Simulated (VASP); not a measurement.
A convergence study with VASP on CoGa (CsCl type): one setting is varied, all else stays as given below, so the limit is that of these other settings. The cell's lengths are 1 % over those of the tabulated start and one atom is moved, so it is off equilibrium.

```yaml
crystal:
  lattice:
    - [2.90880, 0.00000, 0.00000]
    - [0.00000, 2.90880, 0.00000]
    - [0.00000, 0.00000, 2.90880]
  atoms:
    - { symbol: Ga, position: [0.50000, 0.50000, 0.50000] }
    - { symbol: Co, position: [0.02083, 0.00000, 0.00000] }
```

Computed with PBE GGA, VASP's PBE PAW potentials (set 64) (plane waves; VASP 6.6.1). The tightest run used: 1000 eV cut-off, 14×14×14 Γ-centred mesh, first-order Methfessel-Paxton smearing of 0.10 eV, potentials Ga_d Co.

The settings run are ENCUT = 150; ENCUT = 200; ENCUT = 250; ENCUT = 300; ENCUT = 350; ENCUT = 400; ENCUT = 450; ENCUT = 500; ENCUT = 550; ENCUT = 600; ENCUT = 650; ENCUT = 700; ENCUT = 750; ENCUT = 800; ENCUT = 850; ENCUT = 1000. From which on does the energy per atom stay within 0.002 eV/atom of the tightest run?

From ENCUT = 350 on: it is off by 0.0010 there and by no more than 0.002 in any finer run, while ENCUT = 300 is off by 0.0030.
```
setting       E (eV/atom)  pressure (GPa)  largest force (eV/Å)  plane waves  difference judged (eV/atom)
------------  -----------  --------------  --------------------  -----------  ---------------------------
ENCUT = 150        1.3267         -688.87                 0.569          112                       6.5554
ENCUT = 200       -4.8246         -103.25                 0.260          174                       0.4042
ENCUT = 250       -5.2139          -14.58                 0.322          251                       0.0148
ENCUT = 300       -5.2318           -4.35                 0.324          304                       0.0030
ENCUT = 350       -5.2297           -4.70                 0.324          378                       0.0010
ENCUT = 400       -5.2281           -4.83                 0.325          468                       0.0006
ENCUT = 450       -5.2284           -4.43                 0.325          554                       0.0004
ENCUT = 500       -5.2287           -4.21                 0.325          640                       0.0000
ENCUT = 550       -5.2287           -4.22                 0.325          739                       0.0000
ENCUT = 600       -5.2286           -4.27                 0.325          840                       0.0001
ENCUT = 650       -5.2286           -4.27                 0.325          952                       0.0001
ENCUT = 700       -5.2287           -4.23                 0.325         1064                       0.0000
ENCUT = 750       -5.2288           -4.20                 0.325         1189                       0.0001
ENCUT = 800       -5.2288           -4.20                 0.325         1328                       0.0001
ENCUT = 850       -5.2288           -4.21                 0.325         1412                       0.0001
ENCUT = 1000      -5.2287           -4.20                 0.325         1800                       0.0000
```

Left out are rungs that failed or repeat a setting and relaxations that didn't move; long series are thinned to 24 rows.

The compound is CoGa in the CsCl type structure. The cell was not relaxed at this level, it is distorted from the ideal structure. The run is not spin-polarised, so no magnetic state was tried.
